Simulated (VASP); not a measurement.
These are rev-vdW-DF2, VASP's PBE PAW potentials (set 64) (plane waves; VASP) values and carry that method's errors.

A VASP calculation is set up with these files.

### POSCAR
```
PtTe2
1
    2.0377243103    -3.5294416474     0.0000000000
    2.0377243103     3.5294416474     0.0000000000
    0.0000000000     0.0000000000     5.2086018790
Te Pt
2 1
Direct
  0.3333330000   0.6666670000   0.2625590382
  0.6666670000   0.3333330000   0.7374409618
  0.0000000000   0.0000000000   0.0000000000
```

### KPOINTS
```
k-points along high-symmetry lines
10
Line-mode
Reciprocal
  0.000000   0.000000   0.000000 ! GAMMA
  0.500000   0.000000   0.000000 ! M

  0.500000   0.000000   0.000000 ! M
  0.333333   0.333333   0.000000 ! K

  0.333333   0.333333   0.000000 ! K
  0.000000   0.000000   0.000000 ! GAMMA

  0.000000   0.000000   0.000000 ! GAMMA
  0.000000   0.000000   0.500000 ! A

  0.000000   0.000000   0.500000 ! A
  0.500000   0.000000   0.500000 ! L

  0.500000   0.000000   0.500000 ! L
  0.333333   0.333333   0.500000 ! H

  0.333333   0.333333   0.500000 ! H
  0.000000   0.000000   0.500000 ! A

  0.500000   0.000000   0.500000 ! L
  0.500000   0.000000   0.000000 ! M

  0.333333   0.333333   0.500000 ! H
  0.333333   0.333333   0.000000 ! K
```

**INCAR**
```
! general
SYSTEM   = PtTe2
PREC     = Accurate
ENCUT    = 520   ! plane-wave cut-off (eV)
LREAL    = F   ! projection in real space or not
LASPH    = T
ICHARG   = 11

! electronic loop
EDIFF    = 1E-7   ! SCF stop (eV)
NELM     = 100
ALGO     = Normal
LMAXMIX  = 6

! smearing
ISMEAR   = 0
SIGMA    = 0.05   ! width (eV)

! functional
GGA      = MK
LUSE_VDW = T
AGGAC    = 0.0
PARAM1   = 0.1234568
PARAM2   = 0.7114
ZAB_VDW  = -1.8867

! output
LWAVE    = F
LCHARG   = F
LORBIT   = 11   ! lm-projected
```

POTCAR, in this order: Te Pt (PBE.64 set). Program: vasp_std. Read from the step before: CHGCAR.

Output of the run:

### OSZICAR
```
       N       E                     dE             d eps       ncg     rms          rms(c)
DAV:   1     0.115464169581E+03    0.11546E+03   -0.94329E+03  2716   0.124E+03
DAV:   2    -0.316791859752E+01   -0.11863E+03   -0.11550E+03  3443   0.217E+02
DAV:   3    -0.768494642818E+01   -0.45170E+01   -0.44604E+01  3288   0.443E+01
DAV:   4    -0.774834469185E+01   -0.63398E-01   -0.63130E-01  3784   0.566E+00
DAV:   5    -0.774906363996E+01   -0.71895E-03   -0.71895E-03  3394   0.513E-01
DAV:   6    -0.774909100599E+01   -0.27366E-04   -0.27365E-04  4001   0.756E-02
DAV:   7    -0.774909169165E+01   -0.68567E-06   -0.68642E-06  3277   0.875E-03
DAV:   8    -0.774909172224E+01   -0.30589E-07   -0.30757E-07  2873   0.157E-03
   1 F= -.77490917E+01 E0= -.77481572E+01  d E =-.186907E-02
```

**OUTCAR**
```
 val. band max:        8.1508880061   @ k =   0.3333   0.3333   0.0556

 cond. band min:       8.1886682975   @ k =   0.2963   0.2963   0.0000



 k-point     1 :       0.0000    0.0000    0.0000
  band No.  band energies     occupation
      1      -5.5719      2.00000
      2      -2.2805      2.00000
      3       1.7418      2.00000
      4       2.7744      2.00000
      5       2.7744      2.00000
      6       4.6676      2.00000
      7       4.6676      2.00000
      8       5.6747      2.00000
      9       7.8067      2.00000
     10       7.8067      2.00000
     11       9.1430      0.00000
     12       9.1430      0.00000
     13       9.7611      0.00000
     14      11.0033      0.00000
     15      12.2500      0.00000

 k-point     2 :       0.0556    0.0000    0.0000
  band No.  band energies     occupation
      1      -5.5398      2.00000
      2      -2.2987      2.00000
      3       1.7797      2.00000
      4       2.7919      2.00000
      5       2.8011      2.00000
      6       4.6416      2.00000
      7       4.6517      2.00000
      8       5.6372      2.00000
      9       7.5394      2.00000
     10       7.6871      2.00000
     11       8.8816      0.00000
     12       9.2451      0.00000
     13       9.9318      0.00000
     14      11.2458      0.00000
     15      12.4404      0.00000

 k-point     3 :       0.1111    0.0000    0.0000
  band No.  band energies     occupation
      1      -5.4444      2.00000
      2      -2.3520      2.00000
      3       1.8917      2.00000
      4       2.8432      2.00000
      5       2.8790      2.00000
      6       4.5529      2.00000
      7       4.6083      2.00000
      8       5.5120      2.00000
      9       6.9835      2.00000
     10       7.4019      2.00000
     11       8.4439      0.00000
     12       9.4794      0.00000
     13      10.0695      0.00000
     14      11.7963      0.00000
     15      12.8002      0.00000

...
```

The density is held fixed in this step, so its total energy and stress have no physical meaning. Unless said otherwise, spin-orbit coupling is left out, though it shifts the bands of the heavy elements here.

The compound is PtTe2 in the 1T layered structure. It was relaxed first.
